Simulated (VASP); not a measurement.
# TmSe2 (P1) in VASP: single point with PBE

Aim: the single point of TmSe2 with PBE.

All numbers are computed with VASP 6.6.1; they aren't measurements. Logs are shortened: lines on timing, memory, paths and dates and some standing lists are left out, and cuts for length are marked.

### 1 The cell of the first run

The typed cell holds 3 atoms: a = 4.304 Å, b = 4.157 Å, c = 4.763 Å, α = 89.56°, β = 88.64°, γ = 58.22°.

### 2 Single point, PBE

File POSCAR:

```
TmSe2
1.0
    2.1324300000      3.7380310000      0.0500710000
   -1.9841510000      3.6524220000      0.0152840000
    0.0400200000      0.0434090000      4.7628610000
Se Tm
2 1
Direct
    0.2817210000      0.4329430000      0.5132890000
    0.7263250000      0.6142260000      0.4583960000
    0.0560500000      0.9303020000      0.9769010000
```

File INCAR.step1:

```
SYSTEM = TmSe2
  PREC = Accurate
  ENCUT = 520
  EDIFF = 1E-6
  ISMEAR = -1
  SIGMA = 0.1
  LREAL = .FALSE.
  LASPH = .TRUE.
  NELM = 200
  ALGO = Normal
  ISIF = 2
  LWAVE = .FALSE.
  LCHARG = .TRUE.
  LMAXMIX = 6
  GGA = PE
  NBANDS = 24
  GGA_COMPAT = .FALSE.
  NEDOS = 2001
  LORBIT = 11
```

File KPOINTS.step1:

```
Automatic mesh
0
G
  5 5 4
  0 0 0
```

File INCAR.step2:

```
SYSTEM = TmSe2
  PREC = Accurate
  ENCUT = 520
  EDIFF = 1E-6
  ISMEAR = -5
  SIGMA = 0.1
  LREAL = .FALSE.
  LASPH = .TRUE.
  NELM = 200
  ALGO = Normal
  ISIF = 2
  LWAVE = .FALSE.
  LCHARG = .FALSE.
  LMAXMIX = 6
  GGA = PE
  LORBIT = 11
  NEDOS = 1001
  ICHARG = 11
  GGA_COMPAT = .FALSE.
```

File KPOINTS.step2:

```
Automatic mesh
0
G
  8 8 6
  0 0 0
```

Potentials or basis: VASP PAW PBE potentials, release 64 (Se, Tm).

Command:

```bash
$ cat potpaw_PBE.64/Se/POTCAR potpaw_PBE.64/Tm/POTCAR > POTCAR
$ cp INCAR.step1 INCAR
$ cp KPOINTS.step1 KPOINTS
$ mpirun -np 1 vasp_std > vasp.out
$ cp INCAR.step2 INCAR
$ cp KPOINTS.step2 KPOINTS
$ mpirun -np 1 vasp_std > vasp.out
```

OUTCAR:

```text
SYSTEM = TmSe2
   PREC = Accurate
   ENCUT = 520
   EDIFF = 1E-6
   ISMEAR = -5
   LREAL = .FALSE.
   LASPH = .TRUE.
   NELM = 200
   ISIF = 2
   GGA = PE
   LORBIT = 11
   ICHARG = 11

 ion  position               nearest neighbor table
   1  0.282  0.433  0.513-   2 2.12   2 2.41   3 2.82   3 3.11
   2  0.726  0.614  0.458-   1 2.12   1 2.41   3 3.28
   3  0.056  0.930  0.977-   1 2.82   1 3.11   2 3.28

  Warning from LATTYP: Got some problem with cell dimensions!
  Tried to take original basis but could not verify dimensions!
  LATTYP: Found a triclinic cell.
 ALAT       =     4.3037937412
 B/A-ratio  =     0.9567414863
 C/A-ratio  =     1.1067507466
 COS(alpha) =     0.0170369081
 COS(beta)  =     0.0237115377
 COS(gamma) =     0.5135081140

  Lattice vectors:

 A1 = (  -2.1324300000,  -3.7380310000,  -0.0500710000)
 A2 = (  -4.1165810000,  -0.0856090000,  -0.0347870000)
 A3 = (  -0.0400200000,  -0.0434090000,  -4.7628610000)

Analysis of symmetry for initial positions (statically):
=====================================================================
 Subroutine PRICEL returns:
 Original cell was already a primitive cell.

 Routine SETGRP: Setting up the symmetry group for a
 triclinic supercell.

 Subroutine GETGRP returns: Found  1 space group operations
 (whereof  1 operations were pure point group operations)
 out of a pool of  2 trial point group operations.

The static configuration has the point symmetry C_1 .

Analysis of symmetry for dynamics (positions and initial velocities):
=====================================================================
 Subroutine PRICEL returns:
 Original cell was already a primitive cell.

 Routine SETGRP: Setting up the symmetry group for a
 triclinic supercell.

 Subroutine GETGRP returns: Found  1 space group operations
 (whereof  1 operations were pure point group operations)
 out of a pool of  2 trial point group operations.

The dynamic configuration has the point symmetry C_1 .

 Subroutine INISYM returns: Found  1 space group operations
 (whereof  1 operations are pure point group operations),
 and found     1 'primitive' translations

----------------------------------------------------------------------------------------

                                     Primitive cell

  volume of cell :      72.4102

  direct lattice vectors                    reciprocal lattice vectors
     2.132430000  3.738031000  0.050071000     0.240232871  0.130518140 -0.003208110
    -1.984151000  3.652422000  0.015284000    -0.245843042  0.140235232  0.000787587
     0.040020000  0.043409000  4.762861000    -0.001736611 -0.001822125  0.209989037

  length of vectors
     4.303793741  4.156594190  4.763226936     0.273417463  0.283028871  0.210004123

  position of ions in fractional coordinates (direct lattice)
     0.281721000  0.432943000  0.513289000
     0.726325000  0.614226000  0.458396000
     0.056050000  0.930302000  0.976901000

  ion indices of the primitive-cell ions
   primitive index   ion index
                 1           1
                 2           2
                 3           3

----------------------------------------------------------------------------------------

 KPOINTS: Automatic mesh

Automatic generation of k-mesh.
 Grid dimensions read from file:
 generate k-points for:    8    8    6

 Generating k-lattice:

  Cartesian coordinates                     Fractional coordinates (reciprocal lattice)
     0.030029109  0.016314767 -0.000401014     0.125000000 -0.000000000 -0.000000000
    -0.030730380  0.017529404  0.000098448    -0.000000000  0.125000000 -0.000000000
    -0.000289435 -0.000303688  0.034998173    -0.000000000 -0.000000000  0.166666667

  Length of vectors
     0.034177183  0.035378609  0.035000687

  Shift w.r.t. Gamma in fractional coordinates (k-lattice)
     0.000000000  0.000000000  0.000000000

 TETIRR: Found   1152 inequivalent tetrahedra from     2304

 Subroutine IBZKPT returns following result:
 ===========================================

 Found    196 irreducible k-points:

 Following reciprocal coordinates:
            Coordinates               Weight
  0.000000  0.000000  0.000000      1.000000
  0.125000  0.000000  0.000000      2.000000
  0.250000  0.000000  0.000000      2.000000
  0.375000  0.000000  0.000000      2.000000
  0.500000  0.000000  0.000000      1.000000
 -0.000000  0.125000 -0.000000      2.000000
[... 16 lines left out ...]
  0.125000  0.375000 -0.000000      2.000000
  0.250000  0.375000  0.000000      2.000000
 [... further k-points ...]
   k-points           NKPTS =    196   k-points in BZ     NKDIM =    196   number of bands    NBANDS=     21
   number of dos      NEDOS =   1001   number of ions     NIONS =      3
   total plane-waves  NPLWV =  36864
   dimension x,y,z NGX =    32 NGY =   32 NGZ =   36
   dimension x,y,z NGXF=    64 NGYF=   64 NGZF=   72
   ions per type =               2   1
   NGX,Y,Z   is equivalent  to a cutoff of  12.36, 12.80, 12.56 a.u.
   NGXF,Y,Z  is equivalent  to a cutoff of  24.72, 25.60, 25.13 a.u.
 SYSTEM =  TmSe2
   PREC   = accura    normal or accurate (medium, high low for compatibility)
   ISTART =      0    job   : 0-new  1-cont  2-samecut
   ICHARG =     11    charge: 1-file 2-atom 10-const
   ISPIN  =      1    spin polarized calculation?
   LNONCOLLINEAR =      F non collinear calculations
   LSORBIT =      F    spin-orbit coupling
   LASPH  =      T    aspherical Exc in radial PAW
   ENCUT  =  520.0 eV  38.22 Ry    6.18 a.u.   8.00  7.73  8.86*2*pi/ulx,y,z
   NELM   =    200;   NELMIN=  2; NELMDL=  0     # of ELM steps
   EDIFF  = 0.1E-05   stopping-criterion for ELM
   LREAL  =      F    real-space projection
[... 7 lines left out ...]
   TEBEG  =    0.0;   TEEND  =   0.0 temperature during run
   PSTRESS=    0.0 pullay stress
   NELECT =      35.0000    total number of electrons
   NUPDOWN=      -1.0000    fix difference up-down
   EMIN   =  10.00;   EMAX   =-10.00  energy-range for DOS
   EFERMI =   0.00;   METHOD = LEGACY
   ISMEAR =    -5;   SIGMA  =   0.10  broadening in eV -4-tet -1-fermi 0-gaus
   EFERMI_NEDOS =   21; number of points for ismear=-14 and -15
   IALGO  =     38    algorithm
   IMIX   =      4    mixing-type and parameters
     AMIX     =   0.40;   BMIX     =  1.00
     AMIX_MAG =   1.60;   BMIX_MAG =  1.00
  volume/ion in A,a.u.               =      24.14       162.88
  Fermi-wavevector in a.u.,A,eV,Ry     =   1.284786  2.427894 22.458808  1.650676
  Thomas-Fermi vector in A             =   2.416959
   LORBIT       =     11    0 simple, 1 ext, 2 COOP (PROOUT), +10 PAW based schemes
   GGA     = PE    functional components
   LHFCALC =     F    Hartree Fock is set to
   AEXX    =    0.0000 exact exchange contribution
   IVDW    =     0    specifies the selected vdW correction
   LEPSILON=     F    determine dielectric tensor
   LRPA    =     F    only Hartree local field effects (RPA)
 non-spin polarized calculation
 Fermi weights with tetrahedron method with Bloechl corrections
  energy-cutoff  :      520.00
  volume of cell :       72.41
 maximum number of plane-waves:      1967

 number of electron      34.9999996 magnetization

 Free energy of the ion-electron system (eV)
  ---------------------------------------------------
  ext. energy  EPLUGINS =         0.00000000
  ---------------------------------------------------
  free energy    TOTEN  =       -10.90909635 eV

  energy without entropy =      -10.90909635  energy(sigma->0) =      -10.90909635

 E-fermi :   4.7878     XC(G=0): -10.0252

 val. band max:        4.7891429644   @ k =  -0.1250  -0.1250   0.3333
 cond. band min:       4.7566396198   @ k =  -0.3750   0.2500   0.1667
 fundamental gap:     -0.0325033446
 Fermi energy:         4.7877792878

 k-point     1 :       0.0000    0.0000    0.0000
  band No.  band energies     occupation
      1     -45.3506      2.00000
      2     -18.8302      2.00000
      3     -18.8109      2.00000
      4     -18.7775      2.00000
      5     -12.6887      2.00000
      6      -5.0223      2.00000
[... 13 lines left out ...]
     20       6.3803      0.00000
     21       6.7091      0.00000

 k-point     2 :       0.1250    0.0000    0.0000
  band No.  band energies     occupation
      1     -45.3503      2.00000
      2     -18.8286      2.00000
      3     -18.8161      2.00000
      4     -18.7883      2.00000
      5     -12.5471      2.00000
      6      -6.0679      2.00000
[... 13 lines left out ...]
     20       5.9808      0.00000
     21       7.2171      0.00000

 k-point     3 :       0.2500    0.0000    0.0000
  band No.  band energies     occupation
      1     -45.3495      2.00000
      2     -18.8408      2.00000
      3     -18.8209      2.00000
      4     -18.8058      2.00000
      5     -12.1339      2.00000
      6      -7.5729      2.00000
[... 13 lines left out ...]
     20       6.3780      0.00000
     21       6.9504      0.00000
[... 457 lines left out ...]
 k-point    23 :       0.1250    0.3750   -0.0000
  band No.  band energies     occupation
      1     -45.3486      2.00000
      2     -18.8739      2.00000
      3     -18.8223      2.00000
      4     -18.8102      2.00000
      5     -12.1216      2.00000
      6      -6.6576      2.00000
[... 13 lines left out ...]
     20       6.6271      0.00000
     21       7.4764      0.00000

 k-point    24 :       0.2500    0.3750    0.0000
  band No.  band energies     occupation
      1     -45.3489      2.00000
      2     -18.8800      2.00000
      3     -18.8180      2.00000
      4     -18.7995      2.00000
      5     -11.9832      2.00000
      6      -7.6083      2.00000
[... 13 lines left out ...]
     20       6.5926      0.00000
     21       7.7317      0.00000

 [... further k-points ...]

------------------------ aborting loop because EDIFF is reached ----------------------------------------

  FORCE on cell =-STRESS in cart. coord.  units (eV):
  Direction    XX          YY          ZZ          XY          YZ          ZX
  --------------------------------------------------------------------------------------
  -------------------------------------------------------------------------------------
  Total      -73.0489297    -67.0535604    -82.9421961     10.0501050      2.2590523     -1.1940775
  in kB    -1616.3096951  -1483.6537671  -1835.2120452    222.3726241     49.9846909    -26.4206350
  external PRESSURE =   -1645.0585025 kB  Pullay stress =       0.0000000 kB

 VOLUME and BASIS-vectors are now :
 -----------------------------------------------------------------------------
  energy-cutoff  :      520.00
  volume of cell :       72.41
      direct lattice vectors                 reciprocal lattice vectors
     2.132430000  3.738031000  0.050071000     0.240232871  0.130518140 -0.003208110
    -1.984151000  3.652422000  0.015284000    -0.245843042  0.140235232  0.000787587
     0.040020000  0.043409000  4.762861000    -0.001736611 -0.001822125  0.209989037

 POSITION                                       TOTAL-FORCE (eV/Angst)
 -----------------------------------------------------------------------------------
     -0.23773      2.65665      2.46545         3.219707      2.423472      0.851214
      0.34847      4.97834      2.22903        -2.848215     -2.723774     -1.222000
     -1.68724      3.64978      4.66987        -0.371492      0.300303      0.370786
 -----------------------------------------------------------------------------------
    total drift:                               -0.088142      0.053761      0.054194

  FREE ENERGIE OF THE ION-ELECTRON SYSTEM (eV)
  ---------------------------------------------------
  free  energy   TOTEN  =       -10.9090963513 eV

  energy  without entropy=      -10.9090963513  energy(sigma->0) =      -10.90909635

 total charge

# of ion       s       p       d       f       tot
--------------------------------------------------
    1        1.506   2.318   0.121   0.000   3.945
    2        1.506   2.290   0.114   0.000   3.910
    3        2.097   5.934   0.251  13.054  21.336
--------------------------------------------------
tot          5.109  10.542   0.486  13.054  29.191
```

It took 14 min on 1 thread of Intel Xeon 8259CL, shared host; peak memory 0.46 GiB.

What came out:

* Valence electrons inside the program's atomic spheres: Se 3.94, 3.91; Tm 21.34

Levels at points of the mesh, in eV from the Fermi level:
| k point | band 14 | band 15 | band 16 | band 17 | band 18 | band 19 | band 20 | band 21 |
| --- | --- | --- | --- | --- | --- | --- | --- | --- |
| (0.00, 0.00, 0.00) | -0.17 | -0.15 | -0.11 | -0.08 | -0.06 | 0.22 | 1.59 | 1.92 |
| (0.50, 0.00, 0.00) | -0.11 | -0.11 | -0.08 | -0.08 | 0.08 | 0.49 | 1.94 | 2.39 |
| (0.00, 0.50, 0.00) | -0.11 | -0.11 | -0.09 | 0.04 | 0.65 | 1.57 | 1.91 | 1.96 |
| (0.50, 0.50, 0.00) | -0.12 | -0.11 | -0.09 | -0.07 | 0.31 | 1.14 | 1.77 | 1.97 |
| (0.00, 0.00, 0.50) | -0.13 | -0.12 | -0.08 | -0.07 | 0.14 | 0.63 | 1.20 | 1.56 |
| (0.50, 0.00, 0.50) | -0.14 | -0.12 | -0.12 | -0.09 | 1.01 | 1.96 | 2.32 | 3.02 |
| (0.00, 0.50, 0.50) | -0.13 | -0.13 | -0.12 | -0.09 | 0.56 | 1.88 | 2.84 | 3.23 |
| (0.50, 0.50, 0.50) | -0.14 | -0.13 | -0.12 | -0.10 | 0.68 | 1.84 | 2.50 | 2.75 |

Caveat: spin-orbit coupling is left out, which moves the levels of the heavy elements; an odd number of electrons without spin polarisation forces a metal; a magnetic or distorted state may lie lower; the run has no spin polarisation; semilocal functionals describe open f shells poorly, which spoils levels, moments and volumes. Spin polarisation is off, so any magnetic state and its effect on volume and gap are missing.
